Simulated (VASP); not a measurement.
OSZICAR of a VASP run on Ga27P27:

File OSZICAR:
```
       N       E                     dE             d eps       ncg     rms          rms(c)
DAV:   1    -0.232798714380E+03   -0.23280E+03   -0.44582E-05   304   0.110E-02    0.758E-03
RMM:   2    -0.232798714059E+03    0.32165E-06   -0.63205E-06   289   0.455E-03    0.387E-03
RMM:   3    -0.232798714995E+03   -0.93618E-06   -0.47500E-06   263   0.348E-03    0.914E-04
RMM:   4    -0.232798714666E+03    0.32854E-06   -0.45733E-07   216   0.152E-03
   1 F= -.23279871E+03 E0= -.23279871E+03  d E =-.521682E-14
```

**Question.** Which electronic solver shows in the log?

**Answer.** It is blocked Davidson (ALGO = Normal, or the opening steps of other solvers) and then RMM-DIIS (ALGO = Fast or VeryFast). The INCAR had ALGO = Fast.

**Question.** Can the final energy be trusted as converged?

**Answer.** The run converged. It stopped with EDIFF = 1E-6, NELM = 100 (PBE GGA, plane waves, VASP's PBE PAW potentials (set 64)). The supercell is sampled at Γ alone, which is coarse: total energies, pressure and levels can be off, energies of defects by several tenths of an eV.

The cell is a defect-free supercell of zinc-blende GaP, the compound's stable phase at ambient conditions.
